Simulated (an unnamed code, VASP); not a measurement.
## WS2 (bilayer of 2H-WS2 monolayer) in two plane-wave programs

One calculation is typed for both programs; each brings its own data sets and cutoff. How far apart do they land?

Method: plane waves, with VASP 6.6.1 beside it; single point at PBE with D3(BJ), in the unnamed code.

## (1) The structure

The cell holds 6 atoms: 2 W and 4 S. Its edges and angles: a = 3.153 Å, b = 3.153 Å, c = 26.401 Å, α = 90.0°, β = 90.0°, γ = 120.0°. As first built, before any earlier steps moved the atoms: upper sheet turned by 180 degrees, shifted by (0.00, 0.00). Vacuum lies along c.

Coordinates:

```cif
data_structure
_symmetry_space_group_name_H-M 'P 1'
_symmetry_Int_Tables_number 1
_cell_length_a 3.1526
_cell_length_b 3.1526
_cell_length_c 26.4012
_cell_angle_alpha 90.000
_cell_angle_beta 90.000
_cell_angle_gamma 120.000
_cell_volume 227.24
loop_
_atom_site_label
_atom_site_type_symbol
_atom_site_fract_x
_atom_site_fract_y
_atom_site_fract_z
_atom_site_occupancy
W1 W 0.33333 0.66667 0.38846 1
W2 W 0.66667 0.33333 0.61154 1
S3 S 0.66667 0.33333 0.32877 1
S4 S 0.66667 0.33333 0.44804 1
S5 S 0.33333 0.66667 0.55196 1
S6 S 0.33333 0.66667 0.67123 1
```

## (2) the unnamed code: single point, PBE with D3(BJ)

The unnamed code runs on its default PAW (the set named soft_2) files.

With cell and atoms fixed, the geometry can't cause a difference; cores, projectors, grids and the points listed under the comparison can.

input.yaml

```yaml
crystal:
  lattice:
    - [3.1525819104, 0.0, 0.0]
    - [-1.5762909552, 2.7302160219, 0.0]
    - [0.0, 0.0, 26.4011883616]
  atoms:
    - { symbol: W, position: [0.33333333, 0.66666667, 0.3884585683] }
    - { symbol: W, position: [0.66666667, 0.33333333, 0.6115414317] }
    - { symbol: S, position: [0.66666667, 0.33333333, 0.328772035] }
    - { symbol: S, position: [0.66666667, 0.33333333, 0.4480444641] }
    - { symbol: S, position: [0.33333333, 0.66666667, 0.5519555359] }
    - { symbol: S, position: [0.33333333, 0.66666667, 0.671227965] }
hamiltonian:
  xc: pbe
  pseudopotentials: { kind: paw }
  dispersion: d3bj
kpoints:
  mp_grid: { grid: [12, 12, 1] }
scf:
  occupations: { method: gaussian, width: 0.03 }
  n_extra_bands: 5
efield:
  axis: 3
  dipole_correction: true
  ramp_width: 0.04
output:
  forces: true
  eigenvalues: true
```

The run is started by

```sh
$ dft run input.yaml --threads 4 --pin off --max-ram 9216MiB --backend cpu --events-out ev --progress --plain --runs-dir out
```

Numbers of over 12 decimals in the logs are rounded to 6 here.

What it wrote:

```text
scf.n_extra_bands = 5 over 26 filled bands (N_el = 52.0): the run solves 31 bands
Engine: dft, aarch64-unknown-linux-gnu
Pseudopotentials: kind: paw
Pseudopotential: W, paw, valence charge 14, recommended cutoff 420 eV (normal), W.paw
Pseudopotential: S, paw, valence charge 6, recommended cutoff 420 eV (normal), S.paw
Functional definition: PBE
  parameter kappa = 0.804
  parameter beta = 0.066725
  exchange = pbe_x(kappa = kappa, mu = beta*pi^2/3)
  correlation = pbe_c(beta = beta)
Crystal: 6 atoms, lattice volume = 227.241 Å³
Basis set: ecut = 420 eV, 4409 PW (Γ), exchange–correlation on 48×48×360 points (8 copies of the dense FFT grid, shifted against one another)
Bands: 31, of which v1, the nominal top of the filled ones, is band 26 counted from 1 (25 counted from 0)
Symmetry: 6 space group operations
k-points: 19 of 144 (time reversal used)
Non-local potential: W, projectors of the file, l = 0: 3, l = 1: 2, l = 2: 2, l = 3: 1
Non-local potential: S, projectors of the file, l = 0: 2, l = 1: 2, l = 2: 2
PAW form: soft (Blöchl's): semilocal exchange-correlation on the pseudo side does not see the compensation charge
PAW one-centre angular grid: W, 590 points (default); XC on 64 Gauss nodes
PAW one-centre angular grid: S, 110 points (default); XC on 64 Gauss nodes
Initial density: superposition of atomic densities (neutral atoms: chi_scale 0, normalization atom), corrected by the library's trained network
Initial wavefunctions: pseudopotential atomic-orbital guess
Functional: x = pbe(κ = 0.804, μ = 0.219515), c = pbe(β = 0.066725)
SCF iter   1: F=—  HF=-24384.983118 eV  |F-HF|=—  |Δ(HF+E_count)|=         —  Δρ=3.70e-3  dr2=3.07e-2  ethr=1.77e-3  p=0.000 e·Å  D=7.42e-15 V/Å  ΔV_dip=-0.00 eV  dr2_dipole=2.51e-10  V_vac-E_F(+/−)=4.70/4.70 eV  ⟨swp⟩=8.8  Hψ=3248  notcnv=0
efield: sawtooth ramp at fractional position 0.9800 (placed from the atoms, in the widest stretch of the axis that holds none; the zero of the levels goes with the place), width 0.0400; the density the first Hamiltonian is built on has a dipole p = 0.000 e·Å; the dipole correction subtracts the counter field D = 7.42e-15 V/Å, which shifts the + side's vacuum level by -0.00 eV against the − side's; the planar-averaged density in the ramp window peaks in size at 2.7e-5 e/Å³
preconditioner: auto → none  [insulator: Δε(μ)=1.171 eV  Ē_g=8.289 eV  σ=0.030 eV  W_gap=1.00  n_scr=16 (ndim 8)  ℏωp=14.8 eV  f_vac=0.532  D(μ)=0.00/eV (n_scr^D=0)  ε∞_Penn≈4.2]
SCF iter   2: F=—  HF=-24385.011918 eV  |F-HF|=—  |Δ(HF+E_count)|=   2.88e-2  Δρ=3.63e-3  dr2=2.40e-1  ethr=5.90e-5  p=0.000 e·Å  D=1.00e-5 V/Å  ΔV_dip=-0.00 eV  dr2_dipole=8.50e-9  V_vac-E_F(+/−)=4.77/4.77 eV  ⟨swp⟩=4.5  Hψ=1610  notcnv=0  defer=17
SCF iter   3: F=—  HF=-24384.993975 eV  |F-HF|=—  |Δ(HF+E_count)|=   1.79e-2  Δρ=1.98e-3  dr2=5.39e-2  ethr=5.90e-5  p=0.000 e·Å  D=2.67e-5 V/Å  ΔV_dip=-0.00 eV  dr2_dipole=1.23e-8  V_vac-E_F(+/−)=4.46/4.46 eV  ⟨swp⟩=4.4  Hψ=1328  notcnv=0  defer=18
SCF iter   4: F=—  HF=-24384.991781 eV  |F-HF|=—  |Δ(HF+E_count)|=   2.19e-3  Δρ=1.33e-3  dr2=6.50e-3  ethr=5.90e-5  p=0.000 e·Å  D=1.70e-6 V/Å  ΔV_dip=-0.00 eV  dr2_dipole=6.15e-12  V_vac-E_F(+/−)=4.61/4.61 eV  ⟨swp⟩=3.1  Hψ=894  notcnv=0  defer=18
SCF iter   5: F=—  HF=-24384.992365 eV  |F-HF|=—  |Δ(HF+E_count)|=   5.84e-4  Δρ=5.19e-4  dr2=2.00e-4  ethr=1.25e-5  p=-0.000 e·Å  D=-5.16e-6 V/Å  ΔV_dip=0.00 eV  dr2_dipole=5.11e-11  V_vac-E_F(+/−)=4.55/4.55 eV  ⟨swp⟩=2.1  Hψ=824  notcnv=0  defer=17
SCF iter   6: F=—  HF=-24384.992743 eV  |F-HF|=—  |Δ(HF+E_count)|=   3.79e-4  Δρ=1.26e-4  dr2=1.97e-5  ethr=3.84e-7  p=-0.000 e·Å  D=-1.15e-5 V/Å  ΔV_dip=0.00 eV  dr2_dipole=1.62e-8  V_vac-E_F(+/−)=4.54/4.54 eV  ⟨swp⟩=2.3  Hψ=993  notcnv=0  defer=17
SCF iter   7: F=—  HF=-24384.992661 eV  |F-HF|=—  |Δ(HF+E_count)|=   8.21e-5  Δρ=2.59e-5  dr2=4.90e-6  ethr=3.78e-8  p=0.000 e·Å  D=1.31e-4 V/Å  ΔV_dip=-0.00 eV  dr2_dipole=1.60e-6  V_vac-E_F(+/−)=4.53/4.54 eV  ⟨swp⟩=2.5  Hψ=1083  notcnv=0  defer=16
SCF iter   8: F=—  HF=-24384.992662 eV  |F-HF|=—  |Δ(HF+E_count)|=   4.20e-7  Δρ=1.79e-5  dr2=4.85e-6  ethr=9.42e-9  p=-0.000 e·Å  D=-1.61e-4 V/Å  ΔV_dip=0.00 eV  dr2_dipole=2.11e-6  V_vac-E_F(+/−)=4.54/4.53 eV  ⟨swp⟩=2.5  Hψ=899  notcnv=0  defer=16
SCF iter   9: F=—  HF=-24384.992661 eV  |F-HF|=—  |Δ(HF+E_count)|=   4.14e-7  Δρ=9.81e-6  dr2=1.05e-6  ethr=9.33e-9  p=-0.000 e·Å  D=-6.00e-5 V/Å  ΔV_dip=0.00 eV  dr2_dipole=3.37e-7  V_vac-E_F(+/−)=4.54/4.53 eV  ⟨swp⟩=1.9  Hψ=649  notcnv=0  defer=16
SCF iter  10: F=-24384.992661 eV  HF=-24384.992661 eV  |F-HF|=1.19e-8  |Δ(HF+E_count)|=   5.22e-8  Δρ=3.90e-6  dr2=5.82e-8  ethr=1.92e-10  p=-0.000 e·Å  D=-1.52e-5 V/Å  ΔV_dip=0.00 eV  dr2_dipole=1.72e-8  V_vac-E_F(+/−)=4.54/4.54 eV  ⟨swp⟩=10.4  Hψ=3266  notcnv=0
SCF 1 converged in 10 iterations: F = -24384.992661 eV  dr2 = 5.82e-8
  greatest PAW one-centre occupation: 1.000 electrons in one spin orbital (limit 2), on the W atom at site 1 (counted from 0), in its partial waves of l = 0
SCF converged after 10 iterations
Free energy (F): -24384.992661 eV
Harris-Foulkes:  -24384.992661 eV  (|F-HF|=1.19e-8)
Internal energy: -24384.992661 eV  (E = F + TS)
E sigma→0 (E₀):  -24384.992661 eV
Fermi energy:    3.327424 eV
Dipole field:    D = 0.000150 V/Å  (p = 0.000189 e·Å, saw-weighted, corrected)
Work function:   Φ+ = 4.5336 eV   Φ− = 4.5376 eV
Levels:          The Fermi level and band energies are counted from a zero that moves with the ramp; work functions are not
--- Per-component energies (eV) ---
  E_band       = -836.551828
  E_kinetic    = 1334.575193
  E_local      = -45638.096373  (includes V_loc(G=0)·N_el)
  E_nonlocal   = 114.781286
  E_hartree    = 22226.810320
  E_xc         = -925.133586
  E_vxc        = -831.176090  (∫ρ·V_xc dr)
  E_paw        = -19526.342092  (= ΣΔE_a)
  E_vpaw       = -270.271475  (= ΣTr[D̂ρ^β])
  E_aug_tail   = -0.000124  (compensation charges beyond the density's cutoff)
  E_efield     = 0.000000  (sawtooth field / dipole correction)
  E_vefield    = 0.000000  (∫n·V_field dr)
  E_ewald      = 18030.682817
  E_disp       = -2.270102  (pairwise vdW)
  E_smearing   = -0.000000  (= −TS)
  E_closure    = 0.000000  (closes the sum)
  Σ components = -24384.992661   (vs F -24384.992661, Δ=0.00e0)
--- Forces (eV/Å), atoms counted from 1 ---
  atom   1  W     -0.00000000     0.00000000    -0.04458719
  atom   2  W      0.00000000    -0.00000000     0.04447486
  atom   3  S      0.00000000    -0.00000000    -0.04362706
  atom   4  S      0.00000000    -0.00000000    -0.06469767
  atom   5  S     -0.00000000     0.00000000     0.06474996
  atom   6  S     -0.00000000     0.00000000     0.04359515
  max |Σ_I F_I| component: 9.19e-5 eV/Å
--- Band table (eV; the first three rows and the last of 19) ---
  k-point 0: bands = [... 22 lower, 0.6245, 0.6566, 1.8387, 2.7352, 5.0747, 5.0747, 5.1159, 5.1159, ... 1 higher]
  k-point 1: bands = [... 22 lower, 0.6619, 1.0037, 1.8221, 2.5212, 4.9841, 5.0060, 5.0222, 5.0288, ... 1 higher]
  k-point 2: bands = [... 22 lower, 0.5723, 1.0072, 1.6711, 1.9216, 4.4680, 4.7687, 4.8030, 5.0007, ... 1 higher]
  k-point 18: bands = [... 22 lower, -0.1887, -0.1886, 2.0738, 2.2370, 4.1147, 4.1148, 5.0021, 5.8464, ... 1 higher]
```

Elapsed: 4.6 s, on 4 threads of Arm Neoverse V1, shared host; peak memory 0.54 GiB; 18 s of CPU time.

## (3) VASP: single point, PBE with D3(BJ)

The same cell, functional, mesh and smearing now go to VASP, with its own data sets and cutoff.

Lines of VASP's logs that name or quote its potential files are left out.

INCAR

```
SYSTEM = WS2
PREC = Normal
ENCUT = 350
EDIFF = 1E-06
NELM = 120
ISMEAR = 0
SIGMA = 0.03
LREAL = .FALSE.
ALGO = Fast
GGA = PE
IVDW = 12
NBANDS = 24
LASPH = .TRUE.
LORBIT = 11
LWAVE = .FALSE.
LCHARG = .FALSE.
KPAR = 4
IDIPOL = 3
LDIPOL = .TRUE.
DIPOL = 0.5 0.5 0.5
```

POSCAR

```
WS2
1.0
    3.1525819104      0.0000000000      0.0000000000
   -1.5762909552      2.7302160219      0.0000000000
    0.0000000000      0.0000000000     26.4011883616
W S
2 4
Direct
    0.3333333300      0.6666666700      0.3884585683
    0.6666666700      0.3333333300      0.6115414317
    0.6666666700      0.3333333300      0.3287720350
    0.6666666700      0.3333333300      0.4480444641
    0.3333333300      0.6666666700      0.5519555359
    0.3333333300      0.6666666700      0.6712279650
```

KPOINTS

```
Automatic mesh
0
Gamma
12 12 1
0 0 0
```

Potentials, in the order of the species: W and S (PBE family, release 64).

The run is started by

```sh
$ mpirun -np 4 vasp_std
```

What it wrote:

```text
[banner, memory and clock lines left out]
running    4 mpi-ranks, on    1 nodes
 distrk:  each k-point on    1 cores,    4 groups
 distr:  one band on    1 cores,    1 groups

 POSCAR found type information on POSCAR W S
 POSCAR found :  2 types and       6 ions
 LDA part: xc-table for (Slater+PW92), standard interpolation
 POSCAR, INCAR and KPOINTS ok, starting setup
 FFT: planning ... GRIDC
 FFT: planning ... GRID_SOFT
 FFT: planning ... GRID
 WAVECAR not read
 entering main loop
       N       E                     dE             d eps       ncg     rms          rms(c)
DAV:   1     0.219799470847E+03    0.21980E+03   -0.11530E+04   912   0.879E+02
DAV:   2    -0.271385417346E+02   -0.24694E+03   -0.23985E+03  1400   0.222E+02
DAV:   3    -0.495415545722E+02   -0.22403E+02   -0.22255E+02  1184   0.761E+01
DAV:   4    -0.501150389855E+02   -0.57348E+00   -0.57213E+00  1304   0.137E+01
DAV:   5    -0.501301546265E+02   -0.15116E-01   -0.15101E-01  1208   0.213E+00    0.407E+01
RMM:   6    -0.475735967472E+02    0.25566E+01   -0.94844E+00  1017   0.129E+01    0.160E+01
RMM:   7    -0.472642175357E+02    0.30938E+00   -0.20270E+00   994   0.762E+00    0.911E+00
RMM:   8    -0.473263117341E+02   -0.62094E-01   -0.10049E+00  1073   0.474E+00    0.276E+00
RMM:   9    -0.472993500893E+02    0.26962E-01   -0.17464E-01  1071   0.284E+00    0.131E+00
RMM:  10    -0.472941704791E+02    0.51796E-02   -0.64347E-02  1097   0.122E+00    0.148E+00
RMM:  11    -0.472944566775E+02   -0.28620E-03   -0.11827E-02  1148   0.624E-01    0.368E-01
RMM:  12    -0.472947070295E+02   -0.25035E-03   -0.44020E-03  1348   0.267E-01    0.258E-01
RMM:  13    -0.472946778914E+02    0.29138E-04   -0.57350E-04  1214   0.108E-01    0.254E-01
RMM:  14    -0.472947628469E+02   -0.84955E-04   -0.18299E-04  1240   0.598E-02    0.438E-02
[...]
RMM:  18    -0.472949878054E+02   -0.19279E-04   -0.28198E-06   860   0.923E-03    0.250E-02
RMM:  19    -0.472950026694E+02   -0.14864E-04   -0.20033E-06   807   0.495E-03    0.361E-03
RMM:  20    -0.472950056208E+02   -0.29514E-05   -0.92779E-07   736   0.402E-03    0.258E-03
RMM:  21    -0.472950116836E+02   -0.60628E-05   -0.38525E-07   673   0.338E-03    0.610E-03
RMM:  22    -0.472950139812E+02   -0.22976E-05   -0.12391E-07   525   0.215E-03    0.377E-03
RMM:  23    -0.472950162360E+02   -0.22548E-05   -0.80516E-08   429   0.140E-03    0.305E-03
RMM:  24    -0.472950176563E+02   -0.14203E-05   -0.62982E-08   369   0.122E-03    0.114E-03
RMM:  25    -0.472950178914E+02   -0.23506E-06   -0.26900E-08   308   0.115E-03
   1 F= -.49564826E+02 E0= -.49564826E+02  d E =-.109490E-12
```

From OUTCAR (step 3):

```text
ion  position               nearest neighbor table
   1  0.333  0.667  0.388-   4 2.41   4 2.41   4 2.41   3 2.41   3 2.41   3 2.41
   2  0.667  0.333  0.612-   5 2.41   5 2.41   5 2.41   6 2.41   6 2.41   6 2.41
   3  0.667  0.333  0.329-   1 2.41   1 2.41   1 2.41
   4  0.667  0.333  0.448-   1 2.41   1 2.41   1 2.41
   5  0.333  0.667  0.552-   2 2.41   2 2.41   2 2.41
   6  0.333  0.667  0.671-   2 2.41   2 2.41   2 2.41

  LATTYP: Found a hexagonal cell.
 ALAT       =     3.1525819104
 C/A-ratio  =     8.3744654737

 Subroutine GETGRP returns: Found 12 space group operations
 (whereof 12 operations were pure point group operations)

The static configuration has the point symmetry D_3d.

 Found     19 irreducible k-points:

   k-points           NKPTS =     19   k-points in BZ     NKDIM =     19   number of bands    NBANDS=     24

   dimension x,y,z NGX =    14 NGY =   14 NGZ =  126
   dimension x,y,z NGXF=    28 NGYF=   28 NGZF=  252

   ENCUT  =  350.0 eV  25.72 Ry    5.07 a.u.   4.81  4.81 40.27*2*pi/ulx,y,z

   NELECT =      36.0000    total number of electrons

 k-points in reciprocal lattice and weights: Automatic mesh
   0.00000000  0.00000000  0.00000000       0.007
   0.08333333 -0.00000000  0.00000000       0.042
   0.16666667 -0.00000000  0.00000000       0.042
   0.25000000 -0.00000000  0.00000000       0.042
   0.33333333 -0.00000000  0.00000000       0.042
   0.41666667 -0.00000000  0.00000000       0.042
   0.50000000 -0.00000000  0.00000000       0.021
   0.08333333  0.08333333  0.00000000       0.042
   0.16666667  0.08333333  0.00000000       0.083
[...]
0.33333333  0.25000000  0.00000000       0.083
   0.33333333  0.33333333  0.00000000       0.014

 dipolmoment           0.000000      0.000000     -0.000000 electrons x Angstroem

 average (electrostatic) potential at core
       1 -46.0021       2 -46.0021       3 -91.7841       4 -91.8178       5 -91.8178
       6 -91.7841

 E-fermi :   0.3582

 k-point     1 :       0.0000    0.0000    0.0000
  band No.  band energies     occupation
    ...
     14      -1.8553      2.00000
     15      -1.8553      2.00000
     16      -1.8295      2.00000
     17      -0.6654      2.00000
     18       0.2214      2.00000
     19       2.5886      0.00000
     20       2.5986      0.00000
     21       2.6530      0.00000
     22       2.7041      0.00000
     23       2.7742      0.00000
    ...

 k-point     2 :       0.0833   -0.0000    0.0000
  band No.  band energies     occupation
    ...
     14      -2.0398      2.00000
     15      -1.8205      2.00000
     16      -1.4847      2.00000
     17      -0.6824      2.00000
     18       0.0088      2.00000
     19       2.4938      0.00000
     20       2.5163      0.00000
     21       2.5353      0.00000
     22       2.5373      0.00000
     23       2.6008      0.00000
    ...

 k-point     3 :       0.1667   -0.0000    0.0000
  band No.  band energies     occupation
    ...
     14      -2.4698      2.00000
     15      -1.9158      2.00000
     16      -1.4868      2.00000
     17      -0.8327      2.00000
     18      -0.5856      2.00000
     19       1.9785      0.00000
     20       2.2740      0.00000
     21       2.3094      0.00000
     22       2.5110      0.00000
     23       2.5206      0.00000
    ...

 Edisp (eV)   -2.26981

  Total      -0.18047    -0.18047     0.33560     0.00000     0.00000     0.00000
  in kB      -1.27242    -1.27242     2.36615     0.00000     0.00000     0.00000
  external pressure =       -0.06 kB  Pullay stress =        0.00 kB

  energy-cutoff  :      350.00
  volume of cell :      227.24
      direct lattice vectors                 reciprocal lattice vectors
     3.152581910  0.000000000  0.000000000     0.317200323  0.183135692  0.000000000
    -1.576290955  2.730216022  0.000000000     0.000000000  0.366271384  0.000000000
     0.000000000  0.000000000 26.401188362     0.000000000  0.000000000  0.037877083

 POSITION                                       TOTAL-FORCE (eV/Angst)
 -----------------------------------------------------------------------------------
     -0.00000      1.82014     10.25577         0.000000      0.000000     -0.045848
      1.57629      0.91007     16.14542        -0.000000     -0.000000      0.045848
      1.57629      0.91007      8.67997         0.000000     -0.000000      0.010245
      1.57629      0.91007     11.82891         0.000000     -0.000000     -0.119889
     -0.00000      1.82014     14.57228        -0.000000      0.000000      0.119889
     -0.00000      1.82014     17.72122        -0.000000      0.000000     -0.010245
 -----------------------------------------------------------------------------------
    total drift:                                0.000000     -0.000000     -0.000000

  FREE ENERGIE OF THE ION-ELECTRON SYSTEM (eV)
  ---------------------------------------------------
  free  energy   TOTEN  =       -49.5648257697 eV

  energy  without entropy=      -49.5648257697  energy(sigma->0) =      -49.56482577

 vacuum level on the upper side and lower side of the slab         5.247         5.247

 total charge
# of ion       s       p       d       tot
------------------------------------------
    1        0.569   0.720   4.281   5.570
    2        0.569   0.720   4.281   5.570
    3        1.359   2.362   0.000   3.721
    4        1.362   2.362   0.000   3.724
    5        1.362   2.362   0.000   3.724
    6        1.359   2.362   0.000   3.721
--------------------------------------------------
tot          6.581  10.887   8.561  26.030

[... 3 further parts left out ...]
```

This run has no spin polarisation, although W can carry a moment. The data set W keeps the semicore shell frozen, which is cheaper and a little less accurate.

## (4) Side by side

Known differences besides the PAW data sets themselves: the data sets hold 52 valence electrons in the unnamed code (default PAW (the set named soft_2) files) and 36 in VASP; the cutoff is 420 eV in the unnamed code and 350 eV in VASP (PREC = Normal). Total energies have different zeros and are not compared.

Both answers:

```csv
quantity,unnamed code,VASP,difference
gap on the k mesh (eV),1.186,1.205,-0.020
```

Forces (eV/Å; atoms numbered as in POSCAR):

```
atom       unnamed x, y, z          VASP x, y, z
  W1  0.000, 0.000, -0.045  0.000, 0.000, -0.046
  W2   0.000, 0.000, 0.044   0.000, 0.000, 0.046
  S3  0.000, 0.000, -0.044   0.000, 0.000, 0.010
  S4  0.000, 0.000, -0.065  0.000, 0.000, -0.120
  S5   0.000, 0.000, 0.065   0.000, 0.000, 0.120
  S6   0.000, 0.000, 0.044  0.000, 0.000, -0.010
```

The forces differ by 26 meV/Å r.m.s., which is 59.9 % of the r.m.s. force of 0.04 eV/Å (both taken over all components).

## (5) Further runs

The difference is large enough to ask for its cause, so further runs change the set-up of one program at a time, as the table lists.

```csv
run,r.m.s. force difference (meV/Å)
as above,26
The unnamed code's larger PAW set (cutoff 880 eV),29
norm-conserving potentials (cutoff 1007 eV),29
```

Wall times of the further runs, in the table's order: the unnamed code 25 s and the unnamed code 20 s, on 4 threads of Arm Neoverse V1, shared host.

## (6) Summary of results

| Property | Result |
| --- | --- |
| r.m.s. force difference (single point, PBE with D3(BJ)) | 26 meV/Å |

**Reading.** The r.m.s. force difference is 26 meV/Å (single point, PBE with D3(BJ)), beyond the 12 meV/Å picked in this series as the mark of a large difference. For single point, PBE with D3(BJ): no further run halves the r.m.s. force difference; only the unnamed code's side was varied, and the unnamed code's runs with other potentials lie closer to each other than to VASP, which for this quantity points to VASP's side; this was not tested here. How closely two codes agree says nothing of how well the functional describes the real material.

[Lines on the potential files, build, host, timing and source positions are cut from VASP's logs without a mark.]

[Logs are printed without paths, hosts, clocks, repeated set-up lines and the standing remarks that a program may print on its own settings, such as how far it seeks lower states.]

[Hosts, paths, dates, database ids (printed as entryN), source tags and the programs' standing remarks are cut or masked in the printed files.]
